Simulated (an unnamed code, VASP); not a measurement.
# Cross-check of GaSb (buckled honeycomb sheet of GaSb) between VASP and the unnamed code

One calculation is typed for both programs; each brings its own data sets. How far apart do they land? Of the first pair: The structure shown is the start of the unnamed-code relaxation below; VASP solves that cell, so the two are compared at the walk's first step.

Program: the unnamed code. Level of theory: plane waves, with VASP 6.6.1 beside it; PBE. Results are calculated unless marked as measured.

### 1. The structure

The cell holds 2 atoms: 1 Ga and 1 Sb. Cell: a = 4.400 Å, b = 4.400 Å, c = 13.600 Å, α = 90.0°, β = 90.0°, γ = 120.0°. As first built, before any earlier steps moved the atoms or strained the cell (in the runner's words): own sheet built from covalent radii; start for a relaxation. Vacuum lies along c.

### 2. The unnamed code: relaxation, PBE

The unnamed code runs on its default PAW (the set named soft_2) files.

The two programs are compared at the cell with which this relaxation starts, whose forces are those of its first step.

File input.yaml:

```yaml
crystal:
  lattice:
    - [4.39958, 0.0, 0.0]
    - [-2.19979, 3.810148, 0.0]
    - [0.0, 0.0, 13.6]
  atoms:
    - { symbol: Ga, position: [0.33333333, 0.66666667, 0.52205882] }
    - { symbol: Sb, position: [0.66666667, 0.33333333, 0.47794118] }
kpoints:
  mp_grid: { grid: [5, 5, 1] }
scf:
  occupations: { method: fermi_dirac, width: 0.05 }
  max_iter: 100
hamiltonian:
  xc: pbe
relax:
  adjacent_minimum: "off"
  f_tol: 0.05
  max_steps: 40
  cell: { fix: [c, alpha, beta] }
```

Launch:

```
dft run input.yaml --threads 4 --pin off --max-ram 10240MiB --backend cpu --events-out ev --progress --plain --runs-dir out
```

Numbers of over 12 decimals in the logs are rounded to 6 here.

The log of the run:

```text
Engine: dft, aarch64-unknown-linux-gnu
Pseudopotentials: kind: paw
Pseudopotential: Ga, paw, valence charge 13, recommended cutoff 420 eV (normal), Ga.paw
Pseudopotential: Sb, paw, valence charge 15, recommended cutoff 420 eV (normal), Sb.paw
Functional definition: PBE
  parameter kappa = 0.804
  parameter beta = 0.066725
  exchange = pbe_x(kappa = kappa, mu = beta*pi^2/3)
  correlation = pbe_c(beta = beta)
Crystal: 2 atoms, lattice volume = 227.977 Å³
Basis set: ecut = 420 eV, 4491 PW (Γ), exchange–correlation on 60×60×192 points (8 copies of the dense FFT grid, shifted against one another)
Bands: 18, of which v1, the nominal top of the filled ones, is band 14 counted from 1 (13 counted from 0)
Symmetry: 6 space group operations
Space group: P3m1 (ITA 156), of the structure as read, at distance tolerance 6.1e-5 Å
k-points: 5 of 25 (time reversal used)
Non-local potential: Ga, projectors of the file, l = 0: 2, l = 1: 2, l = 2: 3, l = 3: 1
Non-local potential: Sb, projectors of the file, l = 0: 2, l = 1: 2, l = 2: 2, l = 3: 2
PAW form: soft (Blöchl's): semilocal exchange-correlation on the pseudo side does not see the compensation charge
PAW one-centre angular grid: Ga, 590 points (default); XC on 64 Gauss nodes
PAW one-centre angular grid: Sb, 590 points (default); XC on 64 Gauss nodes
Initial density: superposition of atomic densities (neutral atoms: chi_scale 0, normalization atom), corrected by the library's trained network
Initial wavefunctions: pseudopotential atomic-orbital guess
Functional: x = pbe(κ = 0.804, μ = 0.219515), c = pbe(β = 0.066725)
SCF iter   1: F=—  HF=-10267.018698 eV  |F-HF|=—  |Δ(HF+E_count)|=         —  Δρ=1.30e-3  dr2=1.44e-2  ethr=1.77e-3  ⟨swp⟩=6.8  Hψ=510  notcnv=0
preconditioner: auto → Resta (q_TF=auto, 1.924 Å⁻¹)  ε∞=1.6  [insulator: Δε(μ)=0.702 eV  Ē_g=13.744 eV  σ=0.050 eV  W_gap=1.00  n_scr=38 (ndim 8)  ℏωp=10.4 eV  f_vac=0.667  D(μ)=0.01/eV (n_scr^D=0)  ε∞_Penn≈1.6  vacuum switching on, ρ_ref=1.4e-2 e/Å³]
SCF iter   2: F=—  HF=-10267.017061 eV  |F-HF|=—  |Δ(HF+E_count)|=   1.64e-3  Δρ=7.46e-4  dr2=3.13e-3  ethr=5.14e-5  ⟨swp⟩=3.4  Hψ=225  notcnv=0
SCF iter   3: F=—  HF=-10267.017036 eV  |F-HF|=—  |Δ(HF+E_count)|=   2.53e-5  Δρ=3.40e-4  dr2=3.82e-4  ethr=1.12e-5  ⟨swp⟩=2.8  Hψ=167  notcnv=0
SCF iter   4: F=—  HF=-10267.017779 eV  |F-HF|=—  |Δ(HF+E_count)|=   7.43e-4  Δρ=1.22e-4  dr2=2.55e-5  ethr=1.36e-6  ⟨swp⟩=3.8  Hψ=199  notcnv=0
SCF iter   5: F=—  HF=-10267.017864 eV  |F-HF|=—  |Δ(HF+E_count)|=   8.53e-5  Δρ=3.66e-5  dr2=3.60e-6  ethr=9.12e-8  ⟨swp⟩=2.0  Hψ=148  notcnv=0
SCF iter   6: F=—  HF=-10267.017870 eV  |F-HF|=—  |Δ(HF+E_count)|=   5.59e-6  Δρ=1.37e-5  dr2=4.69e-7  ethr=1.29e-8  ⟨swp⟩=2.0  Hψ=173  notcnv=0
SCF iter   7: F=-10267.017870 eV  HF=-10267.017870 eV  |F-HF|=3.31e-7  |Δ(HF+E_count)|=   7.23e-8  Δρ=3.56e-6  dr2=2.24e-8  ethr=3.57e-10  ⟨swp⟩=5.2  Hψ=342  notcnv=0
SCF 1 converged in 7 iterations: F = -10267.017870 eV  dr2 = 2.24e-8
  greatest PAW one-centre occupation: 0.995 electrons in one spin orbital (limit 2), on the Sb atom at site 1 (counted from 0), in its partial waves of l = 2
relax step   1: F+E_penalty+E_count = -10267.01786991 eV  Δ(F+E_penalty+E_count) = +0.000e0 eV  max|allowed force component| = 2.146e-1 eV/Å  Δτ_max = 0.0000 Å  P = +0.012 GPa  Ω = 227.977 Å³  fix = [c, alpha, beta]  reactions: c +0.089 GPa  (7 SCF iters, dr2 threshold 1.00e-7 eV, accepted)
[...]
relax step   2: F+E_penalty+E_count = -10267.02417976 eV  Δ(F+E_penalty+E_count) = -6.310e-3 eV  max|allowed force component| = 1.701e-1 eV/Å  Δτ_max = 0.0801 Å  P = -0.057 GPa  Ω = 224.924 Å³  energy of the carried Pulay correction = +1.599e-4 eV  fix = [c, alpha, beta]  reactions: c -0.094 GPa  (7 SCF iters, dr2 threshold 2.00e-7 eV, accepted)
[...]
relax step   3: F+E_penalty+E_count = -10267.02911239 eV  Δ(F+E_penalty+E_count) = -4.933e-3 eV  max|allowed force component| = 1.818e-2 eV/Å  Δτ_max = 0.0346 Å  P = +0.003 GPa  Ω = 225.950 Å³  energy of the carried Pulay correction = +1.059e-4 eV  fix = [c, alpha, beta]  reactions: c +0.007 GPa  (6 SCF iters, dr2 threshold 2.00e-7 eV, accepted)
[...]
relax step   4: F+E_penalty+E_count = -10267.02898411 eV  Δ(F+E_penalty+E_count) = +1.283e-4 eV  max|allowed force component| = 1.814e-2 eV/Å  Δτ_max = 0.0000 Å  P = +0.003 GPa  Ω = 225.950 Å³  fix = [c, alpha, beta]  reactions: c +0.008 GPa  stress off target by 7.72e-4 GPa on what of the cell is left free  SCF on the basis re-selected at this cell (its energy is not comparable with the rows above)  (6 SCF iters)
basis re-selected at this cell: Δ(F+E_penalty+E_count) = +1.283e-4 eV, ΔP = +0.000 GPa vs the last step (what re-selecting the basis moved, of the pressure what is left beyond the Pulay correction that the steps carried, after the strain that the cell walked since its last selection, with what the two solves' SCF thresholds leave and, on support functions, any second-order correction that the steps lacked; it is no m [...]
SCF converged after 6 iterations
Free energy (F): -10267.028984 eV
Harris-Foulkes:  -10267.028984 eV  (|F-HF|=9.09e-12)
Internal energy: -10267.028958 eV  (E = F + TS)
E sigma→0 (E₀):  -10267.028971 eV
Entropy (-TS):   -0.000026 eV (-0.013 meV/atom)
Fermi energy:    -1.448291 eV
--- Per-component energies (eV) ---
  E_band       = -508.348503
  E_kinetic    = 320.833309
  E_local      = -10611.463536  (includes V_loc(G=0)·N_el)
  E_nonlocal   = 785.853682
  E_hartree    = 5026.200146
  E_xc         = -206.076394
  E_vxc        = -152.048290  (∫ρ·V_xc dr)
  E_paw        = -6563.054203  (= ΣΔE_a)
  E_vpaw       = -903.923781  (= ΣTr[D̂ρ^β])
  E_aug_tail   = -0.000115  (compensation charges beyond the density's cutoff)
  E_ewald      = 980.678152
  E_smearing   = -0.000026  (= −TS)
  E_closure    = 0.000000  (closes the sum)
  Σ components = -10267.028984   (vs F -10267.028984, Δ=0.00e0)
--- Forces (eV/Å), atoms counted from 1 ---
  atom   1  Ga     0.00000000    -0.00000000     0.01813684
  atom   2  Sb     0.00000000     0.00000000    -0.01813774
  max |Σ_I F_I| component: 9.05e-7 eV/Å
--- Stress (GPa, compression-positive) ---
        0.000772       0.000000      -0.000000
        0.000000       0.000772      -0.000000
       -0.000000      -0.000000       0.008007
  P = ⅓ Tr σ = 0.0032 GPa (0.032 kbar)
--- Relaxed structure (3 steps of the walk, 3 accepted, 1 SCFs on fresh bases) ---
  F+E_penalty+E_count = -10267.02898411 eV   max|allowed force component| = 1.814e-2 eV/Å   (the final SCF, on the basis selected at the relaxed cell)
  cell:  # Å, volume = 225.9504 Å³
    - [4.379977, 0.0, 0]
    - [-2.189988, 3.793171, 0]
    - [0, 0, 13.6]
  atoms:
    - { symbol: Ga, position: [0.333333, 0.666667, 0.525406] }
    - { symbol: Sb, position: [0.666667, 0.333333, 0.474594] }
```

Run time: 2.1 s. Hardware: 4 threads of Arm Neoverse V2, shared host; peak memory 0.45 GiB.

In the SCF lines HF is the Harris–Foulkes energy and dr2 the Hartree energy of the density residual, in eV; the loop may stop once dr2 is under the threshold and the program's other checks hold. Hψ counts applications of the Hamiltonian.

### 3. VASP: single point, PBE, start cell, pair 1

The same cell, functional, mesh and smearing now go to VASP, with its own data sets.

Lines of VASP's logs that name or quote its potential files are left out.

File INCAR:

```
SYSTEM = GaSb
PREC = Accurate
ENCUT = 400
EDIFF = 1E-06
NELM = 120
ISMEAR = -1
SIGMA = 0.05
LREAL = .FALSE.
ALGO = Normal
GGA = PE
NBANDS = 15
LORBIT = 11
LWAVE = .FALSE.
LCHARG = .FALSE.
ISIF = 2
LASPH = .TRUE.
GGA_COMPAT = .FALSE.
EFERMI = MIDGAP
```

File POSCAR:

```
GaSb
1.0
    4.3995800000      0.0000000000      0.0000000000
   -2.1997900000      3.8101480000      0.0000000000
    0.0000000000      0.0000000000     13.6000000000
Ga Sb
1 1
Direct
    0.3333333771      0.6666667542      0.5220588235
    0.6666666229      0.3333332458      0.4779411765
```

File KPOINTS:

```
Automatic mesh
0
Gamma
5 5 1
0 0 0
```

Potentials, in the order of the species: Ga_d and Sb (PBE family, release 64).

Launch:

```
mpirun -np 1 vasp_std
```

The log of the run:

```text
[banner, memory and clock lines left out]
running    1 mpi-ranks, on    1 nodes
 distrk:  each k-point on    1 cores,    1 groups
 distr:  one band on    1 cores,    1 groups

 POSCAR found type information on POSCAR GaSb
 POSCAR found :  2 types and       2 ions
 LDA part: xc-table for (Slater+PW92), standard interpolation
 POSCAR, INCAR and KPOINTS ok, starting setup
 FFT: planning ... GRIDC
 FFT: planning ... GRID_SOFT
 FFT: planning ... GRID
 WAVECAR not read
 entering main loop
       N       E                     dE             d eps       ncg     rms          rms(c)
DAV:   1     0.660295068826E+02    0.66030E+02   -0.65889E+03   166   0.784E+02
DAV:   2    -0.206538811647E+01   -0.68095E+02   -0.66573E+02   192   0.173E+02
DAV:   3    -0.652676868247E+01   -0.44614E+01   -0.44472E+01   164   0.520E+01
DAV:   4    -0.668354534108E+01   -0.15678E+00   -0.15676E+00   225   0.998E+00
DAV:   5    -0.668550946122E+01   -0.19641E-02   -0.19641E-02   195   0.101E+00    0.297E+00
DAV:   6    -0.657612566521E+01    0.10938E+00   -0.18395E-01   185   0.489E+00    0.171E+00
DAV:   7    -0.654684968855E+01    0.29276E-01   -0.10840E-01   178   0.225E+00    0.505E-01
DAV:   8    -0.654383319731E+01    0.30165E-02   -0.17297E-02   192   0.136E+00    0.132E-01
DAV:   9    -0.654347151673E+01    0.36168E-03   -0.17945E-03   200   0.401E-01    0.574E-02
DAV:  10    -0.654287239095E+01    0.59913E-03   -0.45976E-04   192   0.148E-01    0.263E-02
DAV:  11    -0.654265495251E+01    0.21744E-03   -0.19491E-04   192   0.706E-02    0.246E-02
DAV:  12    -0.654276500741E+01   -0.11005E-03   -0.22075E-04   164   0.639E-02    0.192E-02
DAV:  13    -0.654286426839E+01   -0.99261E-04   -0.10921E-05   178   0.192E-02    0.728E-03
DAV:  14    -0.654319085213E+01   -0.32658E-03   -0.37056E-05   157   0.245E-02    0.379E-03
DAV:  15    -0.654324847513E+01   -0.57623E-04   -0.17926E-06   175   0.716E-03    0.234E-03
DAV:  16    -0.654332542377E+01   -0.76949E-04   -0.54021E-06   148   0.762E-03    0.207E-03
DAV:  17    -0.654333427788E+01   -0.88541E-05   -0.59608E-07   175   0.423E-03    0.509E-04
DAV:  18    -0.654333659422E+01   -0.23163E-05   -0.14301E-07   138   0.178E-03    0.338E-04
DAV:  19    -0.654333773957E+01   -0.11453E-05   -0.12925E-07   131   0.107E-03    0.435E-04
DAV:  20    -0.654333796282E+01   -0.22325E-06   -0.33197E-08   145   0.928E-04
   1 F= -.65433380E+01 E0= -.65432260E+01  d E =-.223880E-03
```

Hardware: 1 MPI rank of Intel Xeon Platinum 8488C (Sapphire Rapids), shared host.

Parts of OUTCAR (step 3):

```text
ion  position               nearest neighbor table
   1  0.333  0.667  0.522-   2 2.61   2 2.61   2 2.61
   2  0.667  0.333  0.478-   1 2.61   1 2.61   1 2.61

  LATTYP: Found a hexagonal cell.
 ALAT       =     4.3995800000
 C/A-ratio  =     3.0912041604

 Subroutine GETGRP returns: Found  6 space group operations
 (whereof  6 operations were pure point group operations)

The static configuration has the point symmetry C_3v.

 Found      5 irreducible k-points:

   k-points           NKPTS =      5   k-points in BZ     NKDIM =      5   number of bands    NBANDS=     15

   dimension x,y,z NGX =    30 NGY =   30 NGZ =   90
   dimension x,y,z NGXF=    60 NGYF=   60 NGZF=  180

   ENCUT  =  400.0 eV  29.40 Ry    5.42 a.u.   7.17  7.17 22.18*2*pi/ulx,y,z

   NELECT =      18.0000    total number of electrons

 k-points in reciprocal lattice and weights: Automatic mesh
   0.00000000  0.00000000  0.00000000       0.040
   0.20000000  0.00000000  0.00000000       0.240
   0.40000000  0.00000000  0.00000000       0.240
   0.20000000  0.20000000  0.00000000       0.240
   0.40000000  0.20000000  0.00000000       0.240

 average (electrostatic) potential at core
       1 -72.8045       2 -94.4667

 E-fermi :  -2.3955

 k-point     1 :       0.0000    0.0000    0.0000
  band No.  band energies     occupation
    ...
      5     -17.1862      2.00000
      6     -12.5502      2.00000
      7      -4.9482      2.00000
      8      -2.8152      1.99955
      9      -2.8152      1.99955
     10      -2.1153      0.00734
     11       0.5534      0.00000
     12       1.4586      0.00000
     13       1.4586      0.00000
     14       2.3655      0.00000
    ...

 k-point     2 :       0.2000    0.0000    0.0000
  band No.  band energies     occupation
    ...
      5     -17.1806      2.00000
      6     -12.2112      2.00000
      7      -5.9401      2.00000
      8      -3.9981      2.00000
      9      -3.3784      2.00000
     10      -0.6109      0.00000
     11       0.6040      0.00000
     12       1.7658      0.00000
     13       2.5151      0.00000
     14       2.6681      0.00000
    ...

 k-point     3 :       0.4000    0.0000    0.0000
  band No.  band energies     occupation
    ...
      5     -17.1710      2.00000
      6     -11.3826      2.00000
      7      -8.0220      2.00000
      8      -4.0172      2.00000
      9      -3.3197      2.00000
     10      -1.1044      0.00000
     11      -0.2371      0.00000
     12       2.6588      0.00000
     13       3.8077      0.00000
     14       4.3088      0.00000
    ...

  Total       -0.0563097     -0.0563097      0.0763954      0.0000000      0.0000000      0.0000000
  in kB       -0.3957327     -0.3957327      0.5368909      0.0000000      0.0000000      0.0000000
  external PRESSURE =      -0.0848581 kB  Pullay stress =       0.0000000 kB

  energy-cutoff  :      400.00
  volume of cell :      227.98
      direct lattice vectors                 reciprocal lattice vectors
     4.399580000  0.000000000  0.000000000     0.227294424  0.131228498  0.000000000
    -2.199790000  3.810148000  0.000000000     0.000000000  0.262456996  0.000000000
     0.000000000  0.000000000 13.600000000     0.000000000  0.000000000  0.073529412

 POSITION                                       TOTAL-FORCE (eV/Angst)
 -----------------------------------------------------------------------------------
     -0.00000      2.54010      7.10000         0.000000      0.000000      0.224060
      2.19979      1.27005      6.50000        -0.000000     -0.000000     -0.224060
 -----------------------------------------------------------------------------------
    total drift:                                0.000001     -0.000102     -0.000024

  FREE ENERGIE OF THE ION-ELECTRON SYSTEM (eV)
  ---------------------------------------------------
  free  energy   TOTEN  =        -6.5433379628 eV

  energy  without entropy=       -6.5431140825  energy(sigma->0) =       -6.54322602

 total charge
# of ion       s       p       d       tot
------------------------------------------
    1        0.957   0.668   9.950  11.575
    2        1.148   1.299   0.020   2.467
--------------------------------------------------
tot          2.105   1.967   9.971  14.042

[... 2 further parts left out ...]
```

### 4. Side by side

Known differences besides the potentials themselves: the data sets hold 28 valence electrons in the unnamed code (on its default PAW (the set named soft_2) files) and 18 in VASP; the cutoff is 420 eV in the unnamed code and 400 eV in VASP. Total energies have different zeros and are not compared.

Forces (eV/Å; atoms numbered as in POSCAR):

```csv
atom,"unnamed code x, y, z","VASP x, y, z"
Ga1,"0.000, 0.000, 0.215","0.000, 0.000, 0.224"
Sb2,"0.000, 0.000, -0.215","0.000, 0.000, -0.224"
```

The forces differ by 5.5 meV/Å r.m.s., which is 4.2 % of the r.m.s. force of 0.129 eV/Å (both taken over all components). Where the cell holds vacuum, a pressure given here is an average over it and none of the material.

### 5. The unnamed code: relaxation, PBE

This run makes the geometry at which the two programs are then compared.

The structure compared here is the end of the unnamed-code relaxation.

This is the run of step 2 again, met here at its other cell.

### 6. VASP: single point, PBE, cell relaxed in part, pair 2

The same cell, functional, mesh and smearing now go to VASP, with its own data sets.

Changes to INCAR since step 3:

```diff
@@ -2,3 +2,3 @@
 PREC = Accurate
-ENCUT = 400
+ENCUT = 500
 EDIFF = 1E-06
```

File POSCAR:

```
GaSb
1.0
    4.3799769341      0.0000000000      0.0000000000
   -2.1899884671      3.7931712929      0.0000000000
    0.0000000000      0.0000000000     13.6000000000
Ga Sb
1 1
Direct
    0.3333333333      0.6666666667      0.5254061279
    0.6666666667      0.3333333333      0.4745938721
```

KPOINTS is that of step 3.

Launch:

```
mpirun -np 1 vasp_std
```

The log of the run:

```text
[... set-up lines as in an earlier step ...]
 entering main loop
       N       E                     dE             d eps       ncg     rms          rms(c)
DAV:   1     0.845860921430E+02    0.84586E+02   -0.73019E+03   150   0.934E+02
DAV:   2    -0.487358547392E+00   -0.85073E+02   -0.80133E+02   185   0.195E+02
DAV:   3    -0.650827612131E+01   -0.60209E+01   -0.59941E+01   171   0.585E+01
DAV:   4    -0.669767059556E+01   -0.18939E+00   -0.18922E+00   208   0.112E+01
[...]
DAV:  18    -0.655625234463E+01   -0.19129E-05   -0.92508E-08   159   0.198E-03    0.210E-04
DAV:  19    -0.655625398730E+01   -0.16427E-05   -0.23094E-07   131   0.114E-03    0.201E-04
DAV:  20    -0.655625409725E+01   -0.10995E-06   -0.13723E-08   159   0.507E-04
   1 F= -.65562541E+01 E0= -.65562388E+01  d E =-.306018E-04
```

Parts of OUTCAR (step 6):

```text
  Total        0.0330825      0.0330825      0.0173208     -0.0000000     -0.0000000      0.0000000
  in kB        0.2345827      0.2345827      0.1228187     -0.0000000     -0.0000000      0.0000000
  external PRESSURE =       0.1973280 kB  Pullay stress =       0.0000000 kB

 POSITION                                       TOTAL-FORCE (eV/Angst)
 -----------------------------------------------------------------------------------
     -0.00000      2.52878      7.14552        -0.000000      0.000000      0.032003
      2.18999      1.26439      6.45448         0.000000     -0.000000     -0.032003
 -----------------------------------------------------------------------------------
    total drift:                               -0.000001      0.000000     -0.000446

  FREE ENERGIE OF THE ION-ELECTRON SYSTEM (eV)
  ---------------------------------------------------
  free  energy   TOTEN  =        -6.5562540972 eV

  energy  without entropy=       -6.5562234954  energy(sigma->0) =       -6.55623880

[... 1 part as in an earlier step ...]

[... 2 further parts left out ...]
[key lines of the parts left out:]
E-fermi :  -2.1828
```

(Part 1 of 2 ends here.)

[Lines on the potential files, build, host, timing and source positions are cut from VASP's logs without a mark.]

[Logs are printed without paths, hosts, clocks, repeated set-up lines and the standing remarks that a program may print on its own settings, such as how far it seeks lower states.]

[Hosts, paths, dates, database ids (printed as entryN), source tags and the programs' standing remarks are cut or masked in the printed files.]

[VASP runs that did not converge can be left out without a line of their own.]
